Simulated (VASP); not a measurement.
# ReSe (F-43m) in VASP: a series of runs, part 2 of 2

VASP 6.6.1.

## Step 3: Single point, PBEsol

This run uses another cell than the first one, of 20.36 Å³/atom, 0.731 times its volume.

INCAR reads:

```
SYSTEM = ReSe
PREC     = Accurate       ! precision mode
ENCUT    = 520            ! plane-wave cutoff, eV
EDIFF    = 1E-7           ! SCF threshold, eV
ISMEAR   = 1              ! smearing method
SIGMA    = 0.2            ! smearing width, eV
LREAL    = .False.        ! projectors in reciprocal space
LASPH    = .True.         ! aspherical terms in the spheres
NELM     = 100            ! most SCF steps
ALGO     = Normal         ! electronic algorithm
ISIF     = 2              ! what is computed and relaxed
LWAVE    = .False.        ! write WAVECAR
LCHARG   = .False.        ! write CHGCAR
GGA      = PS             ! functional
NBANDS   = 14             ! bands
```

KPOINTS reads:

```
regular mesh
0
Gamma
  16 16 16
  0 0 0
```

POSCAR reads:

```
ReSe
1.0
    0.0000000000      2.7305973098      2.7305973098
    2.7305973098      0.0000000000      2.7305973098
    2.7305973098      2.7305973098      0.0000000000
Re Se
1 1
Direct
    0.0000000000      0.0000000000      0.0000000000
    0.2500000000      0.2500000000      0.2500000000
```

Potentials or basis: VASP PAW PBE potentials, release 64 (Re, Se).

The run is started by

```
$ cat potpaw_PBE.64/Re/POTCAR potpaw_PBE.64/Se/POTCAR > POTCAR
$ mpirun -np 1 vasp_std > vasp.out
```

OUTCAR:

```text
SYSTEM = ReSe
   PREC = Accurate
   ENCUT = 520
   EDIFF = 1E-7
   ISMEAR = 1
   LREAL = .False.
   LASPH = .True.
   NELM = 100
   ISIF = 2
   GGA = PS

 ion  position               nearest neighbor table
   1  0.000  0.000  0.000-   2 2.36   2 2.36   2 2.36   2 2.36
   2  0.250  0.250  0.250-   1 2.36   1 2.36   1 2.36   1 2.36

  LATTYP: Found a face centered cubic cell.
 ALAT       =     5.4611946196

  Lattice vectors:

 A1 = (   0.0000000000,   2.7305973098,   2.7305973098)
 A2 = (   2.7305973098,   0.0000000000,   2.7305973098)
 A3 = (   2.7305973098,   2.7305973098,   0.0000000000)

Analysis of symmetry for initial positions (statically):
=====================================================================
 Subroutine PRICEL returns:
 Original cell was already a primitive cell.

 Routine SETGRP: Setting up the symmetry group for a
 face centered cubic supercell.

 Subroutine GETGRP returns: Found 24 space group operations
 (whereof 24 operations were pure point group operations)
 out of a pool of 48 trial point group operations.

The static configuration has the point symmetry T_d .

Analysis of symmetry for dynamics (positions and initial velocities):
=====================================================================
 Subroutine PRICEL returns:
 Original cell was already a primitive cell.

 Routine SETGRP: Setting up the symmetry group for a
 face centered cubic supercell.

 Subroutine GETGRP returns: Found 24 space group operations
 (whereof 24 operations were pure point group operations)
 out of a pool of 48 trial point group operations.

The dynamic configuration has the point symmetry T_d .

 Subroutine INISYM returns: Found 24 space group operations
 (whereof 24 operations are pure point group operations),
 and found     1 'primitive' translations

----------------------------------------------------------------------------------------

                                     Primitive cell

  volume of cell :      40.7195

  direct lattice vectors                    reciprocal lattice vectors
     0.000000000  2.730597310  2.730597310    -0.183110120  0.183110120  0.183110120
     2.730597310  0.000000000  2.730597310     0.183110120 -0.183110120  0.183110120
     2.730597310  2.730597310  0.000000000     0.183110120  0.183110120 -0.183110120

  length of vectors
     3.861647749  3.861647749  3.861647749     0.317156031  0.317156031  0.317156031

  position of ions in fractional coordinates (direct lattice)
     0.000000000  0.000000000  0.000000000
     0.250000000  0.250000000  0.250000000

  ion indices of the primitive-cell ions
   primitive index   ion index
                 1           1
                 2           2

----------------------------------------------------------------------------------------

 KPOINTS: regular mesh

Automatic generation of k-mesh.
 Grid dimensions read from file:
 generate k-points for:   16   16   16

 Generating k-lattice:

  Cartesian coordinates                     Fractional coordinates (reciprocal lattice)
    -0.011444382  0.011444382  0.011444382     0.062500000  0.000000000  0.000000000
     0.011444382 -0.011444382  0.011444382     0.000000000  0.062500000  0.000000000
     0.011444382  0.011444382 -0.011444382     0.000000000  0.000000000  0.062500000

  Length of vectors
     0.019822252  0.019822252  0.019822252

  Shift w.r.t. Gamma in fractional coordinates (k-lattice)
     0.000000000  0.000000000  0.000000000

 Subroutine IBZKPT returns following result:
 ===========================================

 Found    145 irreducible k-points:

 Following reciprocal coordinates:
            Coordinates               Weight
  0.000000  0.000000  0.000000      1.000000
  0.062500  0.000000  0.000000      8.000000
  0.125000  0.000000  0.000000      8.000000
  0.187500  0.000000  0.000000      8.000000
  0.250000  0.000000  0.000000      8.000000
  0.312500  0.000000  0.000000      8.000000
[... 16 lines left out ...]
 -0.125000  0.062500  0.000000     24.000000
 -0.062500  0.062500  0.000000     12.000000
 [... further k-points ...]
   k-points           NKPTS =    145   k-points in BZ     NKDIM =    145   number of bands    NBANDS=     14
   number of dos      NEDOS =    301   number of ions     NIONS =      2
   total plane-waves  NPLWV =  27000
   dimension x,y,z NGX =    30 NGY =   30 NGZ =   30
   dimension x,y,z NGXF=    60 NGYF=   60 NGZF=   60
   ions per type =               1   1
   NGX,Y,Z   is equivalent  to a cutoff of  12.92, 12.92, 12.92 a.u.
   NGXF,Y,Z  is equivalent  to a cutoff of  25.83, 25.83, 25.83 a.u.
 SYSTEM =  ReSe
   PREC   = accura    normal or accurate (medium, high low for compatibility)
   ISTART =      0    job   : 0-new  1-cont  2-samecut
   ICHARG =      2    charge: 1-file 2-atom 10-const
   ISPIN  =      1    spin polarized calculation?
   LNONCOLLINEAR =      F non collinear calculations
   LSORBIT =      F    spin-orbit coupling
   LASPH  =      T    aspherical Exc in radial PAW
   ENCUT  =  520.0 eV  38.22 Ry    6.18 a.u.   7.18  7.18  7.18*2*pi/ulx,y,z
   NELM   =    100;   NELMIN=  2; NELMDL= -5     # of ELM steps
   EDIFF  = 0.1E-06   stopping-criterion for ELM
   LREAL  =      F    real-space projection
   EDIFFG = 0.1E-05   stopping-criterion for IOM
   NSW    =      0    number of steps for IOM
   IBRION =     -1    ionic relax: 0-MD 1-quasi-New 2-CG
   NFREE  =      0    steps in history (QN), initial steepest desc. (CG)
   ISIF   =      2    stress and relaxation
   ISYM   =      2    0-nonsym 1-usesym 2-fastsym
   POTIM  = 0.5000    time-step for ionic-motion
   TEBEG  =    0.0;   TEEND  =   0.0 temperature during run
   PSTRESS=    0.0 pullay stress
   NELECT =      13.0000    total number of electrons
   NUPDOWN=      -1.0000    fix difference up-down
   EMIN   =  10.00;   EMAX   =-10.00  energy-range for DOS
   EFERMI =   0.00;   METHOD = LEGACY
   ISMEAR =     1;   SIGMA  =   0.20  broadening in eV -4-tet -1-fermi 0-gaus
   EFERMI_NEDOS =   21; number of points for ismear=-14 and -15
   IALGO  =     38    algorithm
   IMIX   =      4    mixing-type and parameters
     AMIX     =   0.40;   BMIX     =  1.00
     AMIX_MAG =   1.60;   BMIX_MAG =  1.00
  volume/ion in A,a.u.               =      20.36       137.39
  Fermi-wavevector in a.u.,A,eV,Ry     =   1.118892  2.114400 17.033406  1.251920
  Thomas-Fermi vector in A             =   2.255527
   LORBIT       =      0    0 simple, 1 ext, 2 COOP (PROOUT), +10 PAW based schemes
   GGA     = PS    functional components
   LHFCALC =     F    Hartree Fock is set to
   AEXX    =    0.0000 exact exchange contribution
   IVDW    =     0    specifies the selected vdW correction
   LEPSILON=     F    determine dielectric tensor
   LRPA    =     F    only Hartree local field effects (RPA)
 non-spin polarized calculation
 Methfessel and Paxton  Order N= 1 SIGMA  =   0.20
  energy-cutoff  :      520.00
  volume of cell :       40.72
 maximum number of plane-waves:      1110
 NGX is ok and might be reduce to    30
   NGX = 15   NGY = 15   NGZ = 15

 number of electron      13.0000001 magnetization

 Free energy of the ion-electron system (eV)
  ---------------------------------------------------
  ext. energy  EPLUGINS =         0.00000000
  ---------------------------------------------------
  free energy    TOTEN  =       -15.45679607 eV

  energy without entropy =      -15.45456959  energy(sigma->0) =      -15.45605391

 E-fermi :   5.1190     XC(G=0): -10.9740

 val. band max:        5.1167938577   @ k =  -0.3750   0.2500   0.0000
 cond. band min:       5.1309559818   @ k =   0.4375   0.4375   0.0000
 fundamental gap:      0.0141621242
 Fermi energy:         5.1189747190

 k-point     1 :       0.0000    0.0000    0.0000
  band No.  band energies     occupation
      1     -10.4394      2.00000
      2      -0.3860      2.00000
      3      -0.3860      2.00000
      4      -0.3860      2.00000
      5       4.2240      2.00000
      6       4.2240      2.00000
      7       6.2513     -0.00000
      8      10.1185      0.00000
      9      10.1185      0.00000
     10      10.1185      0.00000
     11      12.9095      0.00000
     12      12.9095      0.00000
     13      12.9095      0.00000
     14      17.2128      0.00000
[... 375 lines left out ...]
 k-point    24 :      -0.0625    0.0625    0.0000
  band No.  band energies     occupation
      1     -10.3539      2.00000
      2      -0.5639      2.00000
      3      -0.3362      2.00000
      4      -0.3244      2.00000
      5       4.1186      2.00000
      6       4.2306      2.00000
      7       6.6606     -0.00000
      8       9.6410      0.00000
      9       9.7493      0.00000
     10      10.1861      0.00000
     11      12.4537      0.00000
     12      12.9612      0.00000
     13      12.9860      0.00000
     14      17.6501      0.00000

 [... further k-points ...]
[... 5 lines left out ...]
  --------------------------------------------------------------------------------------
  -------------------------------------------------------------------------------------
  Total        0.7692000      0.7692000      0.7692000      0.0000000      0.0000000      0.0000000
  in kB       30.2654310     30.2654310     30.2654310      0.0000000      0.0000000      0.0000000
  external PRESSURE =      30.2654310 kB  Pullay stress =       0.0000000 kB

 VOLUME and BASIS-vectors are now :
 -----------------------------------------------------------------------------
  energy-cutoff  :      520.00
  volume of cell :       40.72
      direct lattice vectors                 reciprocal lattice vectors
     0.000000000  2.730597310  2.730597310    -0.183110120  0.183110120  0.183110120
     2.730597310  0.000000000  2.730597310     0.183110120 -0.183110120  0.183110120
     2.730597310  2.730597310  0.000000000     0.183110120  0.183110120 -0.183110120

 POSITION                                       TOTAL-FORCE (eV/Angst)
 -----------------------------------------------------------------------------------
      0.00000      0.00000      0.00000        -0.000000     -0.000000      0.000000
      1.36530      1.36530      1.36530         0.000000      0.000000     -0.000000
 -----------------------------------------------------------------------------------
    total drift:                                0.000000      0.000000      0.000000

  FREE ENERGIE OF THE ION-ELECTRON SYSTEM (eV)
  ---------------------------------------------------
  free  energy   TOTEN  =       -15.4567960704 eV

  energy  without entropy=      -15.4545695904  energy(sigma->0) =      -15.45605391
```

Wall time 78 s (1 thread of Intel Xeon Platinum 8488C (Sapphire Rapids), shared host); peak memory 0.24 GiB.

Results:

```
Free energy            : -15.4568 eV
Pressure               : 3.0 GPa
Band gap on the k mesh : none (metal or under the smearing width)
```

Caveat: the PAW data sets were made with another functional, which shifts forces and pressure a little. Spin-orbit coupling is left out, which matters for the levels of Re.

## Step 4: Relaxation of cell and atoms, PBEsol, target pressure 2 GPa, at which the enthalpy is minimised

This run uses another cell than the first one, of 20.61 Å³/atom, 0.741 times its volume.

INCAR reads:

```
PREC = Accurate
ENCUT = 600
EDIFF = 1E-6
ISMEAR = 1
SIGMA = 0.2
LREAL = F
LASPH = T
NELM = 80
ALGO = Normal
ISIF = 3
LWAVE = F
LCHARG = F
GGA = PS
IBRION = 2
NSW = 80
EDIFFG = -0.001
PSTRESS = 20.0
```

KPOINTS reads:

```
regular mesh
0
Gamma
  16 16 16
```

POSCAR reads:

```
ReSe
1.0
    0.0000000000      2.7418924281      2.7418924281
    2.7418924281      0.0000000000      2.7418924281
    2.7418924281      2.7418924281      0.0000000000
Re Se
1 1
Direct
    0.0000000000      0.0000000000      0.0000000000
    0.2500000000      0.2500000000      0.2500000000
```

The run is started by

```
$ cat potpaw_PBE.64/Re/POTCAR potpaw_PBE.64/Se/POTCAR > POTCAR
$ mpirun -np 1 vasp_std > vasp.out
```

Run time: 96 s. Hardware: 1 thread of Intel Xeon Platinum 8488C (Sapphire Rapids), shared host; peak memory 0.25 GiB.

It converged, with:

| Property | Result |
| --- | --- |
| Free energy | -15.4613 eV |
| Relaxed volume | 20.49 Å³/atom |
| Relaxed cell | a = 3.870 Å, b = 3.870 Å, c = 3.870 Å, α = 60.00°, β = 60.00°, γ = 60.00° |
| Space group after relaxing (to 0.05 Å) | F-43m (No. 216) |
| Energy change on relaxing (the enthalpy is what falls) | +1.2 meV/atom |
| Ionic steps | 3 |
| Pressure after relaxing | 2.0 GPa |
| Band gap on the k mesh | none (metal or under the smearing width) |

The path:
| step | energy change (eV) | largest force (eV/Å) | pressure (GPa) | volume (Å³) |
| --- | --- | --- | --- | --- |
| 1 | 0.0000 | 0.0000 | 1.00 | 41.23 |
| 2 | 0.0122 | 0.0000 | 4.17 | 40.46 |
| 3 | 0.0023 | 0.0000 | 2.00 | 40.97 |

Final structure:
```
Re Se
1.0
     0.00000    2.73628    2.73628
     2.73628    0.00000    2.73628
     2.73628    2.73628    0.00000
Re Se
1 1
Cartesian
  0.0000 0.0000 0.0000
  1.3681 1.3681 1.3681
```

Levels at points of the mesh, in eV from the Fermi level:
| k point | band 3 | band 4 | band 5 | band 6 | band 7 | band 8 | band 9 | band 10 |
| --- | --- | --- | --- | --- | --- | --- | --- | --- |
| (0.00, 0.00, 0.00) | -5.48 | -5.48 | -0.89 | -0.89 | 1.11 | 4.96 | 4.96 | 4.96 |
| (0.50, 0.00, 0.00) | -5.04 | -5.04 | -0.50 | -0.49 | -0.49 | 2.44 | 2.44 | 3.64 |
| (0.50, 0.50, 0.00) | -4.18 | -4.18 | -1.99 | -0.67 | 0.05 | 0.59 | 0.59 | 6.86 |

Caveat: the cell is relaxed towards a set pressure, so the enthalpy falls and the energy may rise; the PAW data sets were made with another functional, which shifts forces and pressure a little.

## Step 5: Overview

```csv
task,cell,k mesh,cutoff (eV),smearing,target pressure,gap on the mesh (eV),pressure (GPa)
relaxation of cell and atoms,relaxed,6 × 6 × 6,600,gaussian 0.1 eV,-,none,0.0
single point,"F-43m, 20.36 Å³/atom",16 × 16 × 16,520,methfessel-paxton 0.2 eV,-,none,3.0
relaxation of cell and atoms,relaxed to 2 GPa,16 × 16 × 16,600,methfessel-paxton 0.2 eV,2 GPa,none,2.0
```

Alike in all rows: level PBEsol; potentials or basis VASP PAW PBE potentials, release 64 (Re, Se); no spin polarisation.

Caveats: the PAW data sets were made with another functional, which shifts forces and pressure a little; the volume moved by over 15 % at a fixed basis, so the end points are rough (some runs); the relaxation stopped at a loose force limit of 0.05 eV/Å, so its end isn't a converged minimum (some runs); the cell is relaxed towards a set pressure, so the enthalpy falls and the energy may rise (some runs).

Absolute energies hang on the potentials; compare differences alone.
